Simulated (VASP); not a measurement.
Level of theory: LDA (Ceperley-Alder, Perdew-Zunger), VASP's LDA PAW potentials (set 64) (plane waves; VASP).

A VASP calculation is set up with these files.

**INCAR**
```
! general
SYSTEM  = TaC
PREC    = Accurate
ENCUT   = 520   ! plane-wave cut-off (eV)
LREAL   = .False.   ! projection in real space or not
LASPH   = .True.   ! aspherical one-centre terms
ICHARG  = 11   ! fixed density

! electronic loop
EDIFF   = 1E-7   ! SCF stop (eV)
NELM    = 100
ALGO    = Normal   ! blocked Davidson
LMAXMIX = 6

! smearing
ISMEAR  = 0
SIGMA   = 0.05

! output
LWAVE   = .False.
LCHARG  = .False.
LORBIT  = 11   ! lm-projected
```

### POSCAR
```
TaC
1.0
  0.0000000000   2.2106966688   2.2106966688
  2.2106966688   0.0000000000   2.2106966688
  2.2106966688   2.2106966688   0.0000000000
Ta C
1 1
Cartesian
  0.0000000000   0.0000000000   0.0000000000
  2.2106966688   2.2106966688   2.2106966688
```

KPOINTS:
```
k-points along high-symmetry lines
15
Line-mode
Reciprocal
  0.000000   0.000000   0.000000 ! GAMMA
  0.500000   0.000000   0.500000 ! X

  0.500000   0.000000   0.500000 ! X
  0.625000   0.250000   0.625000 ! U

  0.375000   0.375000   0.750000 ! K
  0.000000   0.000000   0.000000 ! GAMMA

  0.000000   0.000000   0.000000 ! GAMMA
  0.500000   0.500000   0.500000 ! L

  0.500000   0.500000   0.500000 ! L
  0.500000   0.250000   0.750000 ! W

  0.500000   0.250000   0.750000 ! W
  0.500000   0.000000   0.500000 ! X
```

POTCAR, in this order: Ta_pv C (LDA.64 set). Program: vasp_std. Read from the step before: CHGCAR.

The resulting files:

### OSZICAR
```
       N       E                     dE             d eps       ncg     rms          rms(c)
DAV:   1     0.809508490374E+02    0.80951E+02   -0.84530E+03  1980   0.134E+03
DAV:   2    -0.182368232258E+02   -0.99188E+02   -0.95139E+02  2263   0.317E+02
DAV:   3    -0.212313929052E+02   -0.29946E+01   -0.28565E+01  2570   0.471E+01
DAV:   4    -0.212917912628E+02   -0.60398E-01   -0.59246E-01  2308   0.565E+00
DAV:   5    -0.212935114405E+02   -0.17202E-02   -0.17172E-02  2647   0.671E-01
DAV:   6    -0.212935497629E+02   -0.38322E-04   -0.38316E-04  2381   0.774E-02
DAV:   7    -0.212935513420E+02   -0.15791E-05   -0.15789E-05  2663   0.102E-02
DAV:   8    -0.212935513829E+02   -0.40909E-07   -0.41838E-07  1845   0.163E-03
   1 F= -.21293551E+02 E0= -.21292997E+02  d E =-.110911E-02
```

OUTCAR:
```
 val. band max:        7.8472672668   @ k =   0.0357   0.0357   0.0357

 cond. band min:       7.9056060842   @ k =   0.1339   0.1339   0.2679



 k-point     1 :       0.0000    0.0000    0.0000
  band No.  band energies     occupation
      1     -26.2478      2.00000
      2     -26.2478      2.00000
      3     -26.2478      2.00000
      4      -6.2408      2.00000
      5       7.1289      2.00000
      6       7.1289      2.00000
      7       7.1289      2.00000
      8       8.0942      0.00000
      9       8.0942      0.00000
     10       8.0942      0.00000
     11       9.1902      0.00000

 k-point     2 :       0.0357    0.0000    0.0357
  band No.  band energies     occupation
      1     -26.2578      2.00000
      2     -26.2513      2.00000
      3     -26.2513      2.00000
      4      -6.1903      2.00000
      5       6.9752      2.00000
      6       6.9752      2.00000
      7       7.0657      2.00000
      8       7.3622      2.00000
      9       8.3159      0.00000
     10       8.3159      0.00000
     11       9.2113      0.00000

 k-point     3 :       0.0714    0.0000    0.0714
  band No.  band energies     occupation
      1     -26.2872      2.00000
      2     -26.2617      2.00000
      3     -26.2617      2.00000
      4      -6.0418      2.00000
      5       6.3059      2.00000
      6       6.7040      2.00000
      7       6.7040      2.00000
      8       6.8859      2.00000
      9       8.7883      0.00000
     10       8.7883      0.00000
     11       9.2741      0.00000

 k-point     4 :       0.1071    0.0000    0.1071
  band No.  band energies     occupation
      1     -26.3338      2.00000
      2     -26.2784      2.00000
      3     -26.2784      2.00000
      4      -5.8044      2.00000
      5       5.2874      2.00000
      6       6.4579      2.00000
      7       6.4579      2.00000
      8       6.6138      2.00000
      9       9.3594      0.00000
     10       9.3594      0.00000
...
```

The density is held fixed in this step, so its total energy and stress have no physical meaning. Unless said otherwise, spin-orbit coupling is left out, though it shifts the bands of the heavy elements here.

The compound is TaC in the rock salt structure. It was relaxed first. The electron count is odd and the run is not spin-polarised, which forces a metal.
